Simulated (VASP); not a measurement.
# Ge2Mo (I4/mmm) in VASP: a series of runs

One crystal, Ge2Mo, is run at these levels: r2SCAN; tasks: single point, relaxation of cell and atoms.

Everything below comes from runs of VASP 6.6.1. Logs are shortened: lines on timing, memory, paths and dates and some standing lists are left out, and cuts for length are marked.

### Step 1. The crystal as given

Symmetry: I4/mmm, No. 139, tetragonal system. Conventional cell: a = 3.319 Å, b = 3.319 Å, c = 8.190 Å, α = 90.00°, β = 90.00°, γ = 90.00°. Mo (site symmetry 4/mmm) has 10 Ge at 2.69 to 2.77 Å as nearest neighbours. Ge (site symmetry 4mm) is surrounded by 5 Ge at 2.65 to 2.76 Å and 5 Mo at 2.69 to 2.77 Å.

The cell was built by a generator and needn't be a form met in nature.

### Step 2. Single point, r2SCAN

File POSCAR:

```
Ge2Mo
1.0
    0.0000000000      3.3193954278     -0.0000002046
    3.3193954278      0.0000000000     -0.0000002046
    1.6596974615      1.6596974615     -4.0950263256
Mo Ge
1 2
Direct
    0.0000000000      0.0000000000      0.0000000000
    0.3383511269      0.3383511269      0.3232977463
    0.6616488731      0.6616488731      0.6767022537
```

File INCAR.step1:

```
PREC     = Accurate       # precision mode
ENCUT    = 520            # plane-wave cutoff, eV
ISMEAR   = 1              # smearing method
SIGMA    = 0.0177         # smearing width, eV
LREAL    = False          # projectors in reciprocal space
LASPH    = True           # aspherical terms in the spheres
NELM     = 100            # most SCF steps
NBANDS   = 28             # bands
GGA      = PE             # functional
ALGO     = Normal         # electronic algorithm
EDIFF    = 1E-4           # SCF threshold, eV
LWAVE    = True           # write WAVECAR
LCHARG   = False          # write CHGCAR
```

File INCAR.step2:

```
PREC     = Accurate       # precision mode
ENCUT    = 520            # plane-wave cutoff, eV
EDIFF    = 1E-6           # SCF threshold, eV
ISMEAR   = 1              # smearing method
SIGMA    = 0.0177         # smearing width, eV
LREAL    = False          # projectors in reciprocal space
LASPH    = True           # aspherical terms in the spheres
NELM     = 100            # most SCF steps
ALGO     = Normal         # electronic algorithm
ISIF     = 2              # what is computed and relaxed
LWAVE    = False          # write WAVECAR
LCHARG   = False          # write CHGCAR
METAGGA  = R2SCAN         # meta-GGA
LMIXTAU  = True         
NBANDS   = 28             # bands
ISTART   = 1
```

File KPOINTS:

```
Automatic mesh
0
Gamma
  8 8 8
```

Potentials or basis: VASP PAW PBE potentials, release 64 (Mo_sv, Ge_d).

Run with:

```
> cat potpaw_PBE.64/Mo_sv/POTCAR potpaw_PBE.64/Ge_d/POTCAR > POTCAR
> cp INCAR.step1 INCAR
> mpirun -np 1 vasp_std > vasp.out
> cp INCAR.step2 INCAR
> mpirun -np 1 vasp_std > vasp.out
```

OUTCAR:

```text
PREC = Accurate
   ENCUT = 520
   EDIFF = 1E-6
   ISMEAR = 1
   LREAL = False
   LASPH = True
   NELM = 100
   ISIF = 2
   METAGGA = R2SCAN
   ISTART = 1

 ion  position               nearest neighbor table
   1  0.000  0.000  0.000-   3 2.69   2 2.69   3 2.69   2 2.69   2 2.69   3 2.69   3 2.69   2 2.69
                             2 2.77   3 2.77
   2  0.338  0.338  0.323-   3 2.65   1 2.69   1 2.69   1 2.69   1 2.69   3 2.76   3 2.76   3 2.76
                             3 2.76   1 2.77
   3  0.662  0.662  0.677-   2 2.65   1 2.69   1 2.69   1 2.69   1 2.69   2 2.76   2 2.76   2 2.76
                             2 2.76   1 2.77

  LATTYP: Found a body centered tetragonal cell.
 ALAT       =     3.3193954278
 C/A-ratio  =     2.4673325068

  Lattice vectors:

 A1 = (  -1.6596974615,   1.6596979663,   4.0950261210)
 A2 = (   1.6596979663,  -1.6596974615,   4.0950261210)
 A3 = (   1.6596974615,   1.6596974615,  -4.0950263256)

Analysis of symmetry for initial positions (statically):
=====================================================================
 Subroutine PRICEL returns:
 Original cell was already a primitive cell.

 Routine SETGRP: Setting up the symmetry group for a
 body centered tetragonal supercell.

 Subroutine GETGRP returns: Found 16 space group operations
 (whereof 16 operations were pure point group operations)
 out of a pool of 16 trial point group operations.

The static configuration has the point symmetry D_4h.

Analysis of symmetry for dynamics (positions and initial velocities):
=====================================================================
 Subroutine PRICEL returns:
 Original cell was already a primitive cell.

 Routine SETGRP: Setting up the symmetry group for a
 body centered tetragonal supercell.

 Subroutine GETGRP returns: Found 16 space group operations
 (whereof 16 operations were pure point group operations)
 out of a pool of 16 trial point group operations.

The dynamic configuration has the point symmetry D_4h.

 Subroutine INISYM returns: Found 16 space group operations
 (whereof 16 operations are pure point group operations),
 and found     1 'primitive' translations

----------------------------------------------------------------------------------------

                                     Primitive cell

  volume of cell :      45.1206

  direct lattice vectors                    reciprocal lattice vectors
     0.000000000  3.319395428 -0.000000205     0.000000008  0.301259686  0.122099325
     3.319395428  0.000000000 -0.000000205     0.301259686  0.000000008  0.122099325
     1.659697461  1.659697461 -4.095026326    -0.000000015 -0.000000015 -0.244198687

  length of vectors
     3.319395428  3.319395428  4.720003383     0.325062523  0.325062523  0.244198687

  position of ions in fractional coordinates (direct lattice)
     0.000000000  0.000000000  0.000000000
     0.338351127  0.338351127  0.323297746
     0.661648873  0.661648873  0.676702254

  ion indices of the primitive-cell ions
   primitive index   ion index
                 1           1
                 2           2
                 3           3

----------------------------------------------------------------------------------------

 KPOINTS: Automatic mesh

Automatic generation of k-mesh.
 Grid dimensions read from file:
 generate k-points for:    8    8    8

 Generating k-lattice:

  Cartesian coordinates                     Fractional coordinates (reciprocal lattice)
     0.000000001  0.037657461  0.015262416     0.125000000  0.000000000  0.000000000
     0.037657461  0.000000001  0.015262416     0.000000000  0.125000000  0.000000000
    -0.000000002 -0.000000002 -0.030524836    -0.000000000 -0.000000000  0.125000000

  Length of vectors
     0.040632815  0.040632815  0.030524836

  Shift w.r.t. Gamma in fractional coordinates (k-lattice)
     0.000000000  0.000000000  0.000000000

 Subroutine IBZKPT returns following result:
 ===========================================

 Found     59 irreducible k-points:

 Following reciprocal coordinates:
            Coordinates               Weight
  0.000000  0.000000  0.000000      1.000000
  0.125000  0.000000 -0.000000      8.000000
  0.250000  0.000000 -0.000000      8.000000
  0.375000 -0.000000 -0.000000      8.000000
  0.500000  0.000000 -0.000000      4.000000
  0.125000  0.125000 -0.000000      8.000000
[... 16 lines left out ...]
  0.250000  0.000000  0.125000      4.000000
  0.375000 -0.000000  0.125000      8.000000
 [... further k-points ...]
   k-points           NKPTS =     59   k-points in BZ     NKDIM =     59   number of bands    NBANDS=     28
   number of dos      NEDOS =    301   number of ions     NIONS =      3
   total plane-waves  NPLWV =  28224
   dimension x,y,z NGX =    28 NGY =   28 NGZ =   36
   dimension x,y,z NGXF=    56 NGYF=   56 NGZF=   72
   ions per type =               1   2
   NGX,Y,Z   is equivalent  to a cutoff of  14.02, 14.02, 12.68 a.u.
   NGXF,Y,Z  is equivalent  to a cutoff of  28.05, 28.05, 25.36 a.u.
 SYSTEM =  unknown system
   PREC   = accura    normal or accurate (medium, high low for compatibility)
   ISTART =      1    job   : 0-new  1-cont  2-samecut
   ICHARG =      0    charge: 1-file 2-atom 10-const
   ISPIN  =      1    spin polarized calculation?
   LNONCOLLINEAR =      F non collinear calculations
   LSORBIT =      F    spin-orbit coupling
   LASPH  =      T    aspherical Exc in radial PAW
   ENCUT  =  520.0 eV  38.22 Ry    6.18 a.u.   6.17  6.17  8.78*2*pi/ulx,y,z
   NELM   =    100;   NELMIN=  2; NELMDL=  0     # of ELM steps
   EDIFF  = 0.1E-05   stopping-criterion for ELM
   LREAL  =      F    real-space projection
   EDIFFG = 0.1E-04   stopping-criterion for IOM
   NSW    =      0    number of steps for IOM
   IBRION =     -1    ionic relax: 0-MD 1-quasi-New 2-CG
   NFREE  =      0    steps in history (QN), initial steepest desc. (CG)
   ISIF   =      2    stress and relaxation
   ISYM   =      2    0-nonsym 1-usesym 2-fastsym
   POTIM  = 0.5000    time-step for ionic-motion
   TEBEG  =    0.0;   TEEND  =   0.0 temperature during run
   PSTRESS=    0.0 pullay stress
   NELECT =      42.0000    total number of electrons
   NUPDOWN=      -1.0000    fix difference up-down
   EMIN   =  10.00;   EMAX   =-10.00  energy-range for DOS
   EFERMI =   0.00;   METHOD = LEGACY
   ISMEAR =     1;   SIGMA  =   0.02  broadening in eV -4-tet -1-fermi 0-gaus
   EFERMI_NEDOS =   21; number of points for ismear=-14 and -15
   IALGO  =     38    algorithm
   IMIX   =      4    mixing-type and parameters
     AMIX     =   0.40;   BMIX     =  1.00
     AMIX_MAG =   1.60;   BMIX_MAG =  1.00
  volume/ion in A,a.u.               =      15.04       101.50
  Fermi-wavevector in a.u.,A,eV,Ry     =   1.598452  3.020637 34.763567  2.555050
  Thomas-Fermi vector in A             =   2.695900
   LORBIT       =      0    0 simple, 1 ext, 2 COOP (PROOUT), +10 PAW based schemes
   METAGGA = R2SCAN    functional components
   LHFCALC =     F    Hartree Fock is set to
   AEXX    =    0.0000 exact exchange contribution
   IVDW    =     0    specifies the selected vdW correction
   LEPSILON=     F    determine dielectric tensor
   LRPA    =     F    only Hartree local field effects (RPA)
 non-spin polarized calculation
 Methfessel and Paxton  Order N= 1 SIGMA  =   0.02
  energy-cutoff  :      520.00
  volume of cell :       45.12
 maximum number of plane-waves:      1228
 NGX is ok and might be reduce to    28
   NGX = 13   NGY = 13   NGZ = 17

 number of electron      42.0000001 magnetization

 Free energy of the ion-electron system (eV)
  ---------------------------------------------------
  ext. energy  EPLUGINS =         0.00000000
  ---------------------------------------------------
  free energy    TOTEN  =       -54.13290398 eV

  energy without entropy =      -54.13292003  energy(sigma->0) =      -54.13290933

 E-fermi :  10.4191     XC(G=0): -14.1807

 val. band max:       10.3624430615   @ k =   0.5000   0.5000   0.2500
 cond. band min:      10.4340020755   @ k =  -0.1250   0.0000   0.3750
 fundamental gap:      0.0715590140
 Fermi energy:        10.4191001752

 k-point     1 :       0.0000    0.0000    0.0000
  band No.  band energies     occupation
      1     -52.3476      2.00000
      2     -25.7580      2.00000
      3     -25.7006      2.00000
      4     -25.7006      2.00000
      5     -15.0436      2.00000
      6     -15.0378      2.00000
[... 20 lines left out ...]
     27      15.5093      0.00000
     28      15.9634      0.00000

 k-point     2 :       0.1250    0.0000   -0.0000
  band No.  band energies     occupation
      1     -52.3458      2.00000
      2     -25.7555      2.00000
      3     -25.7284      2.00000
      4     -25.6980      2.00000
      5     -15.0449      2.00000
      6     -15.0334      2.00000
[... 20 lines left out ...]
     27      15.8801      0.00000
     28      17.9517      0.00000

 k-point     3 :       0.2500    0.0000   -0.0000
  band No.  band energies     occupation
      1     -52.3413      2.00000
      2     -25.7951      2.00000
      3     -25.7493      2.00000
      4     -25.6918      2.00000
      5     -15.0512      2.00000
      6     -15.0425      2.00000
[... 20 lines left out ...]
     27      17.0757      0.00000
     28      20.8203      0.00000

 k-point     4 :       0.3750   -0.0000   -0.0000
  band No.  band energies     occupation
      1     -52.3369      2.00000
      2     -25.8610      2.00000
      3     -25.7431      2.00000
      4     -25.6856      2.00000
      5     -15.0641      2.00000
      6     -15.0539      2.00000
[... 578 lines left out ...]
     27      16.3456      0.00000
     28      16.3456      0.00000

 k-point    23 :       0.2500    0.0000    0.1250
  band No.  band energies     occupation
      1     -52.3413      2.00000
      2     -25.7951      2.00000
      3     -25.7480      2.00000
      4     -25.6918      2.00000
      5     -15.0505      2.00000
      6     -15.0347      2.00000
[... 20 lines left out ...]
     27      16.8710      0.00000
     28      20.8236      0.00000

 k-point    24 :       0.3750   -0.0000    0.1250
  band No.  band energies     occupation
      1     -52.3369      2.00000
      2     -25.8609      2.00000
      3     -25.7418      2.00000
      4     -25.6856      2.00000
      5     -15.0600      2.00000
      6     -15.0534      2.00000
[... 20 lines left out ...]
     27      17.6647      0.00000
     28      19.1392      0.00000

 [... further k-points ...]

------------------------ aborting loop because EDIFF is reached ----------------------------------------

  FORCE on cell =-STRESS in cart. coord.  units (eV):
  Direction    XX          YY          ZZ          XY          YZ          ZX
  --------------------------------------------------------------------------------------
  -------------------------------------------------------------------------------------
  Total        0.0365459      0.0365459      0.0398851      0.0000000      0.0000000      0.0000000
  in kB        1.2977015      1.2977015      1.4162730      0.0000000      0.0000000      0.0000000
  external PRESSURE =       1.3372253 kB  Pullay stress =       0.0000000 kB

 VOLUME and BASIS-vectors are now :
 -----------------------------------------------------------------------------
  energy-cutoff  :      520.00
  volume of cell :       45.12
      direct lattice vectors                 reciprocal lattice vectors
     0.000000000  3.319395428 -0.000000205     0.000000008  0.301259686  0.122099325
     3.319395428  0.000000000 -0.000000205     0.301259686  0.000000008  0.122099325
     1.659697461  1.659697461 -4.095026326    -0.000000015 -0.000000015 -0.244198687

 POSITION                                       TOTAL-FORCE (eV/Angst)
 -----------------------------------------------------------------------------------
      0.00000      0.00000      0.00000         0.000000      0.000000      0.000000
      1.65970      1.65970     -1.32391        -0.000000     -0.000000     -0.012495
      3.31940      3.31940     -2.77111         0.000000      0.000000      0.012495
 -----------------------------------------------------------------------------------
    total drift:                                0.000000      0.000000     -0.000000

  FREE ENERGIE OF THE ION-ELECTRON SYSTEM (eV)
  ---------------------------------------------------
  free  energy   TOTEN  =       -54.1329039824 eV

  energy  without entropy=      -54.1329200341  energy(sigma->0) =      -54.13290933
```

Wall time 2.5 min (1 thread of Intel Xeon Platinum 8488C (Sapphire Rapids), shared host); peak memory 0.21 GiB.

Results:

- Free energy: -54.1329 eV
- Pressure: 0.1 GPa
- Largest force: 0.012 eV/Å
- Band gap on the k mesh: none (metal or under the smearing width)

Forces in eV/Å, atoms in the order of the input:
```
Mo   0.000  0.000  0.000
Ge   0.000  0.000 -0.012
Ge   0.000  0.000  0.012
```

Levels at points of the mesh, in eV from the Fermi level:
```csv
k point,band 18,band 19,band 20,band 21,band 22,band 23,band 24,band 25
"(0.00, 0.00, 0.00)",-2.63,-2.49,-2.49,0.39,2.95,3.75,3.75,3.88
"(0.50, 0.00, 0.00)",-4.63,-2.44,-2.21,-0.17,2.05,3.04,3.65,3.99
"(0.50, 0.50, 0.00)",-5.53,-4.19,-2.86,-1.21,2.13,2.29,3.26,3.50
"(0.00, 0.00, 0.50)",-1.53,-0.56,-0.56,-0.49,-0.49,0.42,3.38,4.58
```

Caveat: the PAW data sets were made with another functional, which shifts forces and pressure a little.

### Step 3. Relaxation of cell and atoms, r2SCAN

This run uses another cell than the first one, of 14.74 Å³/atom, 0.980 times its volume.

File POSCAR:

```
Ge2Mo
1.0
    0.0000000000      3.3021708600      0.0000000000
    3.3021708600      0.0000000000      0.0000000000
    1.6510849300      1.6510849300     -4.0559941900
Mo Ge
1 2
Direct
    0.0000000000      0.0000000000      0.0000000000
    0.3330000000      0.3330000000      0.3340000000
    0.6670000000      0.6670000000      0.6660000000
```

File INCAR.step1:

```
  ALGO = Normal
  EDIFF = 1E-4
  ENCUT = 600
  GGA = PE
  ISMEAR = 1
  LASPH = True
  LCHARG = False
  LREAL = False
  LWAVE = True
  NELM = 100
  PREC = Accurate
  SIGMA = 0.0177
```

File INCAR.step2:

```
  ALGO = Normal
  EDIFF = 1E-6
  EDIFFG = -0.01
  ENCUT = 600
  IBRION = 2
  ISIF = 3
  ISMEAR = 1
  ISTART = 1
  LASPH = True
  LCHARG = False
  LMIXTAU = True
  LREAL = False
  LWAVE = False
  METAGGA = R2SCAN
  NELM = 100
  NSW = 80
  PREC = Accurate
  SIGMA = 0.0177
```

File KPOINTS:

```
k-points
0
Gamma
  8 8 8
```

Potentials or basis: VASP PAW PBE potentials, release 64 (Mo_sv, Ge_d).

Run with:

```
> cat potpaw_PBE.64/Mo_sv/POTCAR potpaw_PBE.64/Ge_d/POTCAR > POTCAR
> cp INCAR.step1 INCAR
> mpirun -np 1 vasp_std > vasp.out
> cp INCAR.step2 INCAR
> mpirun -np 1 vasp_std > vasp.out
```

Wall time 15 min (1 thread of Intel Xeon Platinum 8488C (Sapphire Rapids), shared host); peak memory 0.24 GiB.

It converged, with:

```
Free energy                            : -54.1319 eV
Relaxed volume                         : 15.05 Å³/atom
Relaxed cell                           : a = 3.321 Å, b = 3.321 Å, c = 4.721 Å, α = 69.41°, β = 69.41°, γ = 90.00°
Space group after relaxing (to 0.05 Å) : I4/mmm (No. 139)
Energy gained by relaxing              : 14.4 meV/atom
Ionic steps                            : 7
Pressure after relaxing                : 0.0 GPa
Band gap on the k mesh                 : none (metal or under the smearing width)
```

Step by step:
```tsv
step	energy change (eV)	largest force (eV/Å)	pressure (GPa)	volume (Å³)
1	0.0000	0.7919	3.29	44.23
2	-0.0292	0.1514	-3.89	46.19
3	-0.0348	0.3244	-2.03	45.61
4	-0.0404	0.1972	1.20	44.92
5	-0.0429	0.0032	0.03	45.17
6	-0.0431	0.0004	0.01	45.16
7	-0.0431	0.0017	0.01	45.16
```

Final structure:
```yaml
crystal:
  lattice:
    - [0.00000, 3.32062, 0.00000]
    - [3.32062, 0.00000, 0.00000]
    - [1.66031, 1.66031, -4.09601]
  atoms:
    - { symbol: Mo, position: [0.00000, 0.00000, 0.00000] }
    - { symbol: Ge, position: [0.33832, 0.33832, 0.32336] }
    - { symbol: Ge, position: [0.66168, 0.66168, 0.67664] }
```

Levels at points of the mesh, in eV from the Fermi level:
```tsv
k point	band 17	band 18	band 19	band 20	band 21	band 22	band 23	band 24	band 25
(0.00, 0.00, 0.00)	-4.76	-2.62	-2.49	-2.49	0.39	2.94	3.75	3.75	3.87
(0.50, 0.00, 0.00)	-4.95	-4.63	-2.44	-2.21	-0.17	2.05	3.04	3.65	3.99
(0.50, 0.50, 0.00)	-6.31	-5.53	-4.19	-2.85	-1.21	2.13	2.28	3.26	3.50
(0.00, 0.00, 0.50)	-2.86	-1.53	-0.56	-0.56	-0.49	-0.49	0.42	3.37	4.58
```

Caveat: the PAW data sets were made with another functional, which shifts forces and pressure a little.
